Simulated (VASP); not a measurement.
Here is a VASP 6.6.1 calculation.

Contents of INCAR:

```
SYSTEM = K2LuCl6
ALGO = Fast ; EDIFF = 1E-6
ENCUT = 520 ; GGA = PE
ISIF = 2 ; ISMEAR = -1
LASPH = .True. ; LCHARG = .False.
LREAL = .False. ; LWAVE = .False.
NBANDS = 52 ; NELM = 100
PREC = Accurate ; SIGMA = 0.1
```

File KPOINTS:

```
k-points
0
Gamma
  3 3 3
  0 0 0
```

The input POSCAR:

```
K2LuCl6
1.0
   -0.0054870000      6.9419900000      0.0018430000
    6.9641380000     -0.0054870000     -0.0006110000
    3.4797570000      3.4669480000     -4.9354570000
Lu K Cl
1 2 6
Direct
   -0.0211813738      0.9972329665      0.0106236673
    0.2358959903      0.6881456201      0.5341595113
    0.7724847542      0.2935411003      0.4821353597
    0.3215509240      0.2583117090      0.4611525923
    0.7427830106      0.7436223614      0.5483552173
    0.2688566685      0.2767076945      0.9674959045
    0.2652097908      0.7418015651      0.9581691302
    0.7400106569      0.7177132055      0.0054741267
    0.7691745500      0.2909427339     -0.0256270447
```

Potentials or basis: VASP PAW PBE potentials, release 64 (Lu, K_sv, Cl).

Command:

```console
$ cat potpaw_PBE.64/Lu/POTCAR potpaw_PBE.64/K_sv/POTCAR potpaw_PBE.64/Cl/POTCAR > POTCAR
$ mpirun -np 1 vasp_std > vasp.out
```

(1) Estimate the largest force.

(2) Predict the pressure.

(3) What does it give for the band gap on the k mesh?

## Answers

(1) 1.562 eV/Å.

(2) 1.7 GPa.

(3) none (metal or under the smearing width).

Caveat: the k mesh is coarse (spacing up to 0.42 Å⁻¹), so the values aren't converged; an odd number of electrons without spin polarisation forces a metal; a magnetic or distorted state may lie lower.

The PBE single point behind this (9 atoms in its input) took 18 min (wall time) on one MPI rank of Intel Xeon 6975P-C (Granite Rapids). The host was shared with other jobs, which can slow a run.
